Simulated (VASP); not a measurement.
Output of a VASP run:

OUTCAR:
```
 ion  position               nearest neighbor table
   1  0.541  0.517  0.500-   2 2.42   2 2.42   2 2.48   2 2.48   2 2.56   2 2.56   2 2.62   2 2.62
  LATTYP: Found a simple cubic cell.
 ALAT       =     2.9100000000
 Subroutine PRICEL returns:
 Original cell was already a primitive cell.
 Subroutine GETGRP returns: Found  2 space group operations
The static configuration has the point symmetry C_1h.
The dynamic configuration has the point symmetry C_1h.
 Subroutine INISYM returns: Found  2 space group operations
 Subroutine IBZKPT returns following result:
 Found    205 irreducible k-points:

 Following reciprocal coordinates:
            Coordinates               Weight
  0.000000  0.000000  0.000000      1.000000
  0.111111  0.000000  0.000000      2.000000
  0.000000  0.111111  0.000000      2.000000
  0.000000  0.000000  0.111111      2.000000
  0.222222  0.000000  0.000000      2.000000
  0.000000  0.222222  0.000000      2.000000
  0.000000  0.000000  0.222222      2.000000
  0.333333  0.000000  0.000000      2.000000
  0.000000  0.333333  0.000000      2.000000
  0.000000  0.000000  0.333333      2.000000
  0.444444  0.000000  0.000000      2.000000
  0.000000  0.444444  0.000000      2.000000
  0.000000  0.000000  0.444444      2.000000
  0.111111  0.111111  0.000000      2.000000
  0.000000  0.111111  0.111111      4.000000
  0.111111  0.000000  0.111111      4.000000
 -0.111111  0.111111  0.000000      2.000000
  0.222222  0.111111  0.000000      2.000000
  0.000000  0.222222  0.111111      4.000000
  0.111111  0.000000  0.222222      4.000000
 -0.111111  0.222222  0.000000      2.000000
 -0.222222  0.000000  0.111111      4.000000
  0.000000  0.111111  0.222222      4.000000
  0.222222 -0.111111  0.000000      2.000000
  0.111111  0.222222  0.000000      2.000000
  0.333333  0.111111  0.000000      2.000000
  0.000000  0.333333  0.111111      4.000000
  0.111111  0.000000  0.333333      4.000000
 -0.111111  0.333333  0.000000      2.000000
 -0.333333  0.000000  0.111111      4.000000
  0.000000  0.111111  0.333333      4.000000
  0.333333 -0.111111  0.000000      2.000000
  0.111111  0.333333  0.000000      2.000000
  0.444444  0.111111  0.000000      2.000000
  0.000000  0.444444  0.111111      4.000000
  0.111111  0.000000  0.444444      4.000000
 -0.111111  0.444444  0.000000      2.000000
 -0.444444  0.000000  0.111111      4.000000
  0.000000  0.111111  0.444444      4.000000
  0.444444 -0.111111  0.000000      2.000000
   k-points           NKPTS =    205   k-points in BZ     NKDIM =    205   number of bands    NBANDS=      9
   number of dos      NEDOS =    301   number of ions     NIONS =      2
   total plane-waves  NPLWV =   8000
   dimension x,y,z NGX =    20 NGY =   20 NGZ =   20
   dimension x,y,z NGXF=    40 NGYF=   40 NGZF=   40
   ions per type =               1   1
   PREC   = accura    normal or accurate (medium, high low for compatibility)
   ISTART =      0    job   : 0-new  1-cont  2-samecut
   ICHARG =      2    charge: 1-file 2-atom 10-const
   ISPIN  =      1    spin polarized calculation?
   LNONCOLLINEAR =      F non collinear calculations
   LSORBIT =      F    spin-orbit coupling
   INIWAV =      1    electr: 0-lowe 1-rand  2-diag
   ENCUT  =  400.0 eV  29.40 Ry    5.42 a.u.   4.75  4.75  4.75*2*pi/ulx,y,z
   NELM   =    100;   NELMIN=  2; NELMDL= -5     # of ELM steps
   EDIFF  = 0.1E-05   stopping-criterion for ELM
   LREAL  =      F    real-space projection
   NLSPLINE    = F    spline interpolate recip. space projectors
   LMAXMIX     =    4 max onsite mixed and CHGCAR
   VOSKOWN=      0    Vosko Wilk Nusair interpolation
   EDIFFG = -.1E-01   stopping-criterion for IOM
   NSW    =     40    number of steps for IOM
   NBLOCK =      1;   KBLOCK =     40    inner block; outer block
   IBRION =      2    ionic relax: 0-MD 1-quasi-New 2-CG
   NFREE  =      1    steps in history (QN), initial steepest desc. (CG)
...
```

**OSZICAR**
```
...
DAV:   1     0.273489430840E+02    0.27349E+02   -0.43178E+03  3714   0.986E+02
DAV:   2    -0.134052387256E+02   -0.40754E+02   -0.39157E+02  3699   0.168E+02
DAV:   3    -0.144575154785E+02   -0.10523E+01   -0.10359E+01  4330   0.364E+01
DAV:   4    -0.144782217707E+02   -0.20706E-01   -0.20691E-01  4796   0.471E+00
DAV:   5    -0.144785864872E+02   -0.36472E-03   -0.36470E-03  4432   0.525E-01    0.135E+01
DAV:   6    -0.168089355140E+02   -0.23303E+01   -0.78145E+01  4155   0.135E+02    0.191E+01
DAV:   7    -0.125838838146E+02    0.42251E+01   -0.39369E+01  4145   0.848E+01    0.249E+00
DAV:   8    -0.125580794823E+02    0.25804E-01   -0.21562E-01  3897   0.549E+00    0.149E+00
DAV:   9    -0.125433494631E+02    0.14730E-01   -0.59294E-02  4341   0.378E+00    0.381E-01
DAV:  10    -0.125429130899E+02    0.43637E-03   -0.10762E-03  4823   0.422E-01    0.169E-01
DAV:  11    -0.125428741981E+02    0.38892E-04   -0.68221E-05  4067   0.807E-02    0.325E-02
DAV:  12    -0.125428734017E+02    0.79637E-06   -0.43818E-06  4176   0.268E-02
   1 F= -.12542873E+02 E0= -.12542978E+02  d E =-.125429E+02
       N       E                     dE             d eps       ncg     rms          rms(c)
DAV:   1    -0.125934544352E+02   -0.50580E-01   -0.83662E+00  3742   0.255E+01    0.453E-01
DAV:   2    -0.126002128528E+02   -0.67584E-02   -0.10499E-01  5023   0.473E+00    0.478E-01
DAV:   3    -0.125976797502E+02    0.25331E-02   -0.17156E-02  4579   0.198E+00    0.229E-01
DAV:   4    -0.125970359646E+02    0.64379E-03   -0.11493E-03  4768   0.357E-01    0.830E-02
DAV:   5    -0.125969755614E+02    0.60403E-04   -0.41665E-04  5408   0.277E-01    0.145E-02
DAV:   6    -0.125969779626E+02   -0.24013E-05   -0.71056E-06  4002   0.364E-02    0.356E-03
DAV:   7    -0.125969779710E+02   -0.83214E-08   -0.24059E-07  1962   0.699E-03
   2 F= -.12596978E+02 E0= -.12597085E+02  d E =-.541046E-01
       N       E                     dE             d eps       ncg     rms          rms(c)
DAV:   1    -0.126024529356E+02   -0.54750E-02   -0.16769E+00  3745   0.112E+01    0.196E-01
DAV:   2    -0.126032061460E+02   -0.75321E-03   -0.13177E-02  4358   0.182E+00    0.170E-01
DAV:   3    -0.126029265051E+02    0.27964E-03   -0.24773E-03  4652   0.746E-01    0.997E-02
DAV:   4    -0.126028073076E+02    0.11920E-03   -0.20917E-04  4456   0.135E-01    0.339E-02
DAV:   5    -0.126027977571E+02    0.95505E-05   -0.94495E-05  5029   0.140E-01    0.666E-03
DAV:   6    -0.126027981016E+02   -0.34452E-06   -0.20034E-06  2009   0.213E-02
   3 F= -.12602798E+02 E0= -.12602906E+02  d E =-.599247E-01
       N       E                     dE             d eps       ncg     rms          rms(c)
DAV:   1    -0.126027832084E+02    0.14549E-04   -0.69772E-03  3748   0.719E-01    0.121E-02
DAV:   2    -0.126027843445E+02   -0.11361E-05   -0.29788E-05  4484   0.823E-02    0.764E-03
DAV:   3    -0.126027839552E+02    0.38934E-06   -0.57679E-06  3382   0.353E-02
   4 F= -.12602784E+02 E0= -.12602892E+02  d E =-.599106E-01
       N       E                     dE             d eps       ncg     rms          rms(c)
DAV:   1    -0.126028050906E+02   -0.20746E-04   -0.37034E-03  3749   0.524E-01    0.849E-03
DAV:   2    -0.126028059634E+02   -0.87272E-06   -0.18796E-05  4504   0.677E-02    0.581E-03
DAV:   3    -0.126028056982E+02    0.26514E-06   -0.40294E-06  2257   0.311E-02
   5 F= -.12602806E+02 E0= -.12602914E+02  d E =-.217431E-04
```

### OUTCAR
```
------------------------ aborting loop because EDIFF is reached ----------------------------------------
  FORCE on cell =-STRESS in cart. coord.  units (eV):
  Direction    XX          YY          ZZ          XY          YZ          ZX
  --------------------------------------------------------------------------------------
  Total       -1.1807816     -1.1805697     -1.1809350      0.0000043      0.0000000      0.0000000
  in kB      -76.7717031    -76.7579315    -76.7816808      0.0002782      0.0000000      0.0000000
  external PRESSURE =     -76.7704385 kB  Pullay stress =       0.0000000 kB
  volume of cell :       24.64
      direct lattice vectors                 reciprocal lattice vectors
     2.910000000  0.000000000  0.000000000     0.343642612  0.000000000  0.000000000
     0.000000000  2.910000000  0.000000000     0.000000000  0.343642612  0.000000000
     0.000000000  0.000000000  2.910000000     0.000000000  0.000000000  0.343642612
 POSITION                                       TOTAL-FORCE (eV/Angst)
 -----------------------------------------------------------------------------------
      1.51481      1.47969      1.45500         0.002926      0.004482      0.000000
      0.06019      0.02531      0.00000        -0.002926     -0.004482      0.000000
 -----------------------------------------------------------------------------------
    total drift:                               -0.000443     -0.000119     -0.000000
  FREE ENERGIE OF THE ION-ELECTRON SYSTEM (eV)
  ---------------------------------------------------
  free  energy   TOTEN  =       -12.6028056982 eV

  energy  without entropy=      -12.6031293161  energy(sigma->0) =      -12.60291357

 reached required accuracy - stopping structural energy minimisation
```
(Selected blocks of OUTCAR.)

**POSCAR**
```
FeAl
1
    2.9100000000     0.0000000000     0.0000000000
    0.0000000000     2.9100000000     0.0000000000
    0.0000000000     0.0000000000     2.9100000000
Al Fe
1 1
Direct
  0.5412371134   0.5171821306   0.5000000000
  0.0000000000   0.0000000000   0.0000000000
```

Problem. Reconstruct the remaining input files.

Solution. One answer among several that fit: the input of the run itself, PBE GGA, plane waves, VASP's PBE PAW potentials (set 64).

File KPOINTS:
```
Automatic
0
Gamma
  9 9 9
0 0 0
```

INCAR:
```
SYSTEM = FeAl
PREC = Accurate
ENCUT = 400
EDIFF = 1E-6
NELM = 100
ALGO = Normal
LREAL = .FALSE.
LASPH = .TRUE.
ISMEAR = 1
SIGMA = 0.1
GGA = PE
LMAXMIX = 4
LWAVE = .FALSE.
LCHARG = .FALSE.
ISIF = 2
IBRION = 2
NSW = 40
EDIFFG = -0.01
```

POTCAR, in this order: Al Fe (PBE.64 set). Program: vasp_std.

The compound is FeAl in the CsCl type structure. In the starting cell atoms are displaced from their ideal sites. This run relaxes the ions in a fixed cell. Symmetry was kept, so distortions that lower it aren't found. The run is not spin-polarised, so no magnetic state was tried. The electron count is odd and the run is not spin-polarised, which forces a metal.
